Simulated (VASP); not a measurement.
Calculation: LDA (Ceperley-Alder, Perdew-Zunger), VASP's LDA PAW potentials (set 64) (plane waves; VASP).

VASP input:

INCAR:
```
SYSTEM=Fe
PREC=Accurate; ENCUT=500; LREAL=F
LASPH=T
EDIFF=1E-6; NELM=100; ALGO=Normal
LMAXMIX=4
ISMEAR=1; SIGMA=0.1
ISPIN=2; MAGMOM=2.0
IBRION=2; NSW=40; ISIF=3
EDIFFG=-0.02; PSTRESS=100
LWAVE=F; LCHARG=F; LORBIT=10
```

File KPOINTS:
```
Automatic mesh
0
Gamma
19 19 19
0 0 0
```

POSCAR:
```
Fe
1
   -1.3641563774     1.3641563774     1.3641563774
    1.3641563774    -1.3641563774     1.3641563774
    1.3641563774     1.3641563774    -1.3641563774
Fe
1
Direct
  0.0000000000   0.0000000000   0.0000000000
```

POTCAR, in this order: Fe (LDA.64 set). Program: vasp_std.

Question: Predict the energy per atom (σ→0), cell moment, volume per atom, band gap (on the k-mesh).

Answer: 
```yaml
energy per atom (σ→0): -9.212 eV/atom
cell_moment: 1.85 μB
band gap (on the k-mesh): none (metal, semimetal or under 0.01 eV)
volume_per_atom: 9.98 Å³/atom
```

File OSZICAR:
```
...
DAV:   1    -0.927326073210E+01   -0.87350E-01   -0.15135E+00  8224   0.241E+01    0.232E+00
DAV:   2    -0.921724716168E+01    0.56014E-01   -0.52950E-01  8342   0.119E+01    0.169E+00
DAV:   3    -0.921297394690E+01    0.42732E-02   -0.22794E-02  8468   0.271E+00    0.777E-01
DAV:   4    -0.921225922721E+01    0.71472E-03   -0.21466E-04  8406   0.207E-01    0.177E-01
DAV:   5    -0.921167327296E+01    0.58595E-03   -0.78558E-04  8638   0.236E-01    0.286E-02
DAV:   6    -0.921167505060E+01   -0.17776E-05   -0.18155E-05  8704   0.661E-02    0.164E-02
DAV:   7    -0.921167455080E+01    0.49980E-06   -0.19457E-06  4952   0.177E-02
   3 F= -.85886456E+01 E0= -.85886391E+01  d E =-.285268E-02  mag=     1.8526
```

The compound is Fe in the bcc structure. This run relaxes it under an external pressure of 10 GPa. Symmetry was kept, so distortions that lower it aren't found.
